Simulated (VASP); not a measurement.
All values below come from LDA (Ceperley-Alder, Perdew-Zunger), VASP's LDA PAW potentials (set 64) (plane waves; VASP).

Input for VASP

INCAR:
```
! general
SYSTEM  =  SiS2
PREC    =  Accurate
ENCUT   =  400
LREAL   =  F
LASPH   =  T

! electronic loop
EDIFF   =  1E-6
NELM    =  100
ALGO    =  Normal

! smearing
ISMEAR  =  0
SIGMA   =  0.05

! ions
IBRION  =  2
NSW     =  60
ISIF    =  3
EDIFFG  =  -0.02

! output
LWAVE   =  F
LCHARG  =  F
```

KPOINTS:
```
Automatic mesh
0
Gamma
5 5 5
0 0 0
```

File POSCAR:
```
SiS2
1.0
 -2.7397998765   2.7110246111   4.5677935574
  2.7397998765  -2.7110246111   4.5677935574
  2.7397998765   2.7110246111  -4.5677935574
Si S
2 4
Cart
  4.1096998147   0.0000000000   0.0000000000
  1.3698999382   0.0000000000   0.0000000000
  2.7397998765   1.5430070008   3.4383883054
  2.7397998765   1.1680176103  -1.1294052520
  0.0000000000   1.5430070008   5.6971988094
  0.0000000000   1.1680176103   1.1294052520
```

POTCAR, in this order: Si S (LDA.64 set). Program: vasp_std.

Estimate the energy per atom (σ→0), volume per atom.

```
Quantity                       Result
---------------------  --------------
energy per atom (σ→0)  -5.741 eV/atom
volume per atom         22.68 Å³/atom
```

**OSZICAR**
```
...
   4 F= -.34445586E+02 E0= -.34445586E+02  d E =-.304914E-03
       N       E                     dE             d eps       ncg     rms          rms(c)
DAV:   1    -0.344474287839E+02   -0.18430E-02   -0.13007E-01  1144   0.207E+00    0.196E-01
DAV:   2    -0.344466097993E+02    0.81898E-03   -0.56244E-03  1432   0.438E-01    0.105E-01
DAV:   3    -0.344462484646E+02    0.36133E-03   -0.58695E-04  1392   0.145E-01    0.539E-02
DAV:   4    -0.344462125131E+02    0.35952E-04   -0.92924E-05  1492   0.559E-02    0.215E-02
DAV:   5    -0.344462120388E+02    0.47431E-06   -0.37654E-06  1160   0.129E-02
   5 F= -.34446212E+02 E0= -.34446212E+02  d E =-.931221E-03
```

The compound is SiS2 in the sg72 structure. This run relaxes it. Symmetry was kept, so distortions that lower it aren't found. The start is the result of an earlier pass.
